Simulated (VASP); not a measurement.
Method: PBE GGA with D3 dispersion (Becke-Johnson damping), VASP's PBE PAW potentials (set 64) (plane waves; VASP).

The input files of a VASP run:

POSCAR:
```
SrTe
3.3112380
  0.0000000000   0.9999999354   0.9999999354
  0.9999999354   0.0000000000   0.9999999354
  0.9999999354   0.9999999354   0.0000000000
Sr Te
1 1
Cartesian
  0.0000000000   0.0000000000   0.0000000000
  0.9999999354   0.9999999354   0.9999999354
```

**INCAR**
```
SYSTEM=SrTe
LWAVE=.FALSE.
PREC=Accurate
ENCUT=400
ISIF=2   # forces and stress, cell fixed
LREAL=.FALSE.   # projection in real space or not
ISMEAR=-5
ALGO=Normal   # blocked Davidson
LASPH=.TRUE.
LMAXMIX=4
LCHARG=.TRUE.
NEDOS=601
NELM=100   # most electronic steps
LORBIT=11   # lm-projected
GGA=PE
IVDW=12
EDIFF=1E-7   # SCF stop (eV)
```

File KPOINTS:
```
kpoints
0
gamma
8 8 8
```

POTCAR, in this order: Sr_sv Te (PBE.64 set). Program: vasp_std.

Output

OUTCAR:
```
 ion  position               nearest neighbor table
   1  0.000  0.000  0.000-   2 3.31   2 3.31   2 3.31   2 3.31   2 3.31   2 3.31
   2  0.500  0.500  0.500-   1 3.31   1 3.31   1 3.31   1 3.31   1 3.31   1 3.31
  LATTYP: Found a face centered cubic cell.
 ALAT       =     6.6224755720
 Subroutine PRICEL returns:
 Original cell was already a primitive cell.
 Subroutine GETGRP returns: Found 48 space group operations
The static configuration has the point symmetry O_h .
The dynamic configuration has the point symmetry O_h .
 Subroutine INISYM returns: Found 48 space group operations
 Subroutine IBZKPT returns following result:
 Found     29 irreducible k-points:

 Following reciprocal coordinates:
            Coordinates               Weight
  0.000000  0.000000  0.000000      1.000000
  0.125000  0.000000  0.000000      8.000000
  0.250000  0.000000  0.000000      8.000000
  0.375000  0.000000  0.000000      8.000000
  0.500000  0.000000  0.000000      4.000000
  0.125000  0.125000  0.000000      6.000000
  0.250000  0.125000  0.000000     24.000000
  0.375000  0.125000  0.000000     24.000000
  0.500000  0.125000  0.000000     24.000000
 -0.375000  0.125000  0.000000     24.000000
 -0.250000  0.125000  0.000000     24.000000
 -0.125000  0.125000  0.000000     12.000000
  0.250000  0.250000  0.000000      6.000000
  0.375000  0.250000  0.000000     24.000000
  0.500000  0.250000  0.000000     24.000000
 -0.375000  0.250000  0.000000     24.000000
 -0.250000  0.250000  0.000000     12.000000
  0.375000  0.375000  0.000000      6.000000
  0.500000  0.375000  0.000000     24.000000
 -0.375000  0.375000  0.000000     12.000000
  0.500000  0.500000  0.000000      3.000000
  0.375000  0.250000  0.125000     24.000000
  0.500000  0.250000  0.125000     48.000000
 -0.375000  0.250000  0.125000     24.000000
  0.500000  0.375000  0.125000     24.000000
 -0.375000  0.375000  0.125000     48.000000
 -0.250000  0.375000  0.125000     24.000000
 -0.375000  0.500000  0.125000     12.000000
 -0.250000  0.500000  0.250000      6.000000
   k-points           NKPTS =     29   k-points in BZ     NKDIM =     29   number of bands    NBANDS=     12
   number of dos      NEDOS =    601   number of ions     NIONS =      2
   total plane-waves  NPLWV =  32768
   dimension x,y,z NGX =    32 NGY =   32 NGZ =   32
   dimension x,y,z NGXF=    64 NGYF=   64 NGZF=   64
   ions per type =               1   1
   PREC   = accura    normal or accurate (medium, high low for compatibility)
   ISTART =      0    job   : 0-new  1-cont  2-samecut
   ICHARG =      2    charge: 1-file 2-atom 10-const
   ISPIN  =      1    spin polarized calculation?
   LNONCOLLINEAR =      F non collinear calculations
   LSORBIT =      F    spin-orbit coupling
   INIWAV =      1    electr: 0-lowe 1-rand  2-diag
   ENCUT  =  400.0 eV  29.40 Ry    5.42 a.u.   7.64  7.64  7.64*2*pi/ulx,y,z
   NELM   =    100;   NELMIN=  2; NELMDL= -5     # of ELM steps
   EDIFF  = 0.1E-06   stopping-criterion for ELM
   LREAL  =      F    real-space projection
   NLSPLINE    = F    spline interpolate recip. space projectors
   LMAXMIX     =    4 max onsite mixed and CHGCAR
   VOSKOWN=      0    Vosko Wilk Nusair interpolation
   EDIFFG = 0.1E-05   stopping-criterion for IOM
   NSW    =      0    number of steps for IOM
   NBLOCK =      1;   KBLOCK =      1    inner block; outer block
   IBRION =     -1    ionic relax: 0-MD 1-quasi-New 2-CG
   NFREE  =      0    steps in history (QN), initial steepest desc. (CG)
   ISIF   =      2    stress and relaxation
   ISYM   =      2    0-nonsym 1-usesym 2-fastsym
   TEIN   =    0.0    initial temperature
   TEBEG  =    0.0;   TEEND  =   0.0 temperature during run
   SMASS  =  -3.00    Nose mass-parameter (am)
...
```

File OSZICAR:
```
       N       E                     dE             d eps       ncg     rms          rms(c)
DAV:   1     0.602852483848E+02    0.60285E+02   -0.60715E+03   696   0.946E+02
DAV:   2    -0.464375138923E+01   -0.64929E+02   -0.61096E+02   848   0.181E+02
DAV:   3    -0.819533594678E+01   -0.35516E+01   -0.35297E+01   992   0.396E+01
DAV:   4    -0.833640584079E+01   -0.14107E+00   -0.14098E+00  1056   0.759E+00
DAV:   5    -0.833830043136E+01   -0.18946E-02   -0.18944E-02   956   0.893E-01    0.158E+01
DAV:   6    -0.824623748949E+01    0.92063E-01   -0.18048E-01   872   0.249E+00    0.954E+00
DAV:   7    -0.825041486247E+01   -0.41774E-02   -0.20846E-01   976   0.303E+00    0.880E-01
DAV:   8    -0.824962741277E+01    0.78745E-03   -0.24858E-02   844   0.787E-01    0.275E-01
DAV:   9    -0.824988911417E+01   -0.26170E-03   -0.85595E-04   936   0.234E-01    0.811E-02
DAV:  10    -0.825006524665E+01   -0.17613E-03   -0.13755E-04   820   0.826E-02    0.198E-02
DAV:  11    -0.825009085128E+01   -0.25605E-04   -0.29886E-05   900   0.378E-02    0.232E-02
DAV:  12    -0.825009123069E+01   -0.37941E-06   -0.15966E-06  1004   0.717E-03    0.327E-03
DAV:  13    -0.825009123447E+01   -0.37769E-08   -0.21254E-07   880   0.277E-03
   1 F= -.89392385E+01 E0= -.89392385E+01  d E =0.000000E+00
```

### OUTCAR
```
------------------------ aborting loop because EDIFF is reached ----------------------------------------
 Edisp (eV)   -0.68915
  FORCE on cell =-STRESS in cart. coord.  units (eV):
  Direction    XX          YY          ZZ          XY          YZ          ZX
  --------------------------------------------------------------------------------------
  Total       0.00094     0.00094     0.00094     0.00000     0.00000    -0.00000
  in kB       0.02074     0.02074     0.02074     0.00000     0.00000    -0.00000
  external pressure =        0.02 kB  Pullay stress =        0.00 kB
  volume of cell :       72.61
      direct lattice vectors                 reciprocal lattice vectors
     0.000000000  3.311237786  3.311237786    -0.151000934  0.151000934  0.151000934
     3.311237786  0.000000000  3.311237786     0.151000934 -0.151000934  0.151000934
     3.311237786  3.311237786  0.000000000     0.151000934  0.151000934 -0.151000934
 POSITION                                       TOTAL-FORCE (eV/Angst)
 -----------------------------------------------------------------------------------
      0.00000      0.00000      0.00000        -0.000000      0.000000      0.000000
      3.31124      3.31124      3.31124         0.000000     -0.000000     -0.000000
 -----------------------------------------------------------------------------------
    total drift:                                0.000000     -0.000000     -0.000000
  FREE ENERGIE OF THE ION-ELECTRON SYSTEM (eV)
  ---------------------------------------------------
  free  energy   TOTEN  =        -8.9392385168 eV

  energy  without entropy=       -8.9392385168  energy(sigma->0) =       -8.93923852

 total charge

# of ion       s       p       d       tot
------------------------------------------
    1        2.010   5.768   0.196   7.974
    2        1.337   2.159   0.004   3.500
--------------------------------------------------
tot          3.347   7.927   0.201  11.475
```
(Selected blocks of OUTCAR.)

### OUTCAR
```
 val. band max:        2.9781448645   @ k =   0.0000   0.0000   0.0000

 cond. band min:       4.6265325647   @ k =   0.5000   0.5000   0.0000


 Fermi energy:         2.9852173368

 k-point     1 :       0.0000    0.0000    0.0000
  band No.  band energies     occupation
      1     -31.6594      2.00000
      2     -13.6554      2.00000
      3     -13.6554      2.00000
      4     -13.6554      2.00000
      5      -7.0563      2.00000
      6       2.9781      2.00000
      7       2.9781      2.00000
      8       2.9781      2.00000
      9       5.9063      0.00000
     10       6.2312      0.00000
     11       6.2312      0.00000
     12       6.2312      0.00000

 k-point     2 :       0.1250    0.0000    0.0000
  band No.  band energies     occupation
      1     -31.6587      2.00000
      2     -13.6764      2.00000
      3     -13.6562      2.00000
      4     -13.6562      2.00000
      5      -6.9662      2.00000
      6       2.2933      2.00000
      7       2.7429      2.00000
      8       2.7429      2.00000
      9       6.1245      0.00000
     10       6.4445      0.00000
     11       6.4445      0.00000
     12       6.8144      0.00000

 k-point     3 :       0.2500    0.0000    0.0000
  band No.  band energies     occupation
      1     -31.6570      2.00000
      2     -13.7262      2.00000
      3     -13.6584      2.00000
      4     -13.6584      2.00000
      5      -6.7383      2.00000
      6       1.2017      2.00000
      7       2.3000      2.00000
      8       2.3000      2.00000
      9       6.2063      0.00000
     10       6.9835      0.00000
     11       6.9835      0.00000
     12       8.2225      0.00000

 k-point     4 :       0.3750    0.0000    0.0000
  band No.  band energies     occupation
      1     -31.6553      2.00000
      2     -13.7745      2.00000
      3     -13.6605      2.00000
      4     -13.6605      2.00000
      5      -6.4914      2.00000
      6       0.3804      2.00000
...
```

Unless said otherwise, spin-orbit coupling is left out, though it shifts the bands of the heavy elements here.

The structure comes from a measured SrTe entry (Fm-3m) of the Crystallography Open Database, whose conditions weren't checked. It was relaxed first, which changed the volume by +7 %.
